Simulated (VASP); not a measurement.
OSZICAR of a VASP run on NbN (rock salt):

**OSZICAR**
```
       N       E                     dE             d eps       ncg     rms          rms(c)
DAV:   1     0.189300160765E+03    0.18930E+03   -0.11439E+04  2704   0.164E+03
DAV:   2    -0.128712932824E+02   -0.20217E+03   -0.19512E+03  3067   0.541E+02
DAV:   3    -0.243794036278E+02   -0.11508E+02   -0.11061E+02  3868   0.109E+02
DAV:   4    -0.251256076211E+02   -0.74620E+00   -0.74170E+00  4075   0.279E+01
DAV:   5    -0.251553715520E+02   -0.29764E-01   -0.29750E-01  4044   0.415E+00    0.129E+01
DAV:   6    -0.220536140446E+02    0.31018E+01   -0.14357E+01  4440   0.384E+01    0.461E+00
DAV:   7    -0.219221521790E+02    0.13146E+00   -0.71471E-01  3768   0.977E+00    0.283E+00
DAV:   8    -0.219037118708E+02    0.18440E-01   -0.18520E-01  3654   0.451E+00    0.708E-01
DAV:   9    -0.219008030208E+02    0.29088E-02   -0.36947E-02  3807   0.198E+00    0.466E-01
DAV:  10    -0.219005442533E+02    0.25877E-03   -0.29172E-03  3764   0.698E-01    0.111E-01
DAV:  11    -0.219004870170E+02    0.57236E-04   -0.43721E-04  3584   0.219E-01    0.307E-02
DAV:  12    -0.219004869879E+02    0.29158E-07   -0.22633E-05  4070   0.628E-02    0.912E-03
DAV:  13    -0.219004872997E+02   -0.31183E-06   -0.15530E-06  4133   0.158E-02    0.601E-03
DAV:  14    -0.219004875358E+02   -0.23612E-06   -0.18983E-07  2169   0.740E-03    0.767E-04
DAV:  15    -0.219004875336E+02    0.22501E-08   -0.17106E-08  1682   0.203E-03
   1 F= -.21640253E+02 E0= -.21640015E+02  d E =-.216403E+02
```

Q: Which electronic solver shows in the log?

A: It is blocked Davidson (ALGO = Normal, or the opening steps of other solvers). The INCAR had ALGO = Normal.

Q: Can the final energy be trusted as converged?

A: The calculation finished and met its thresholds. It stopped with EDIFF = 1E-7, NELM = 100, NSW = 40 and EDIFFG = -0.01 after 1 ionic step (PBEsol GGA, plane waves, VASP's PBE PAW potentials (set 64)).

The compound is NbN in the rock salt structure, the cubic δ form, which competes with hexagonal ones. It was relaxed first under an external pressure of 2 GPa, which this run keeps (PSTRESS = 20), so F and E0 in the last line include the pV term and lie above the electronic energy of the last DAV step. VASP warned that the highest band is occupied, so more bands are needed.
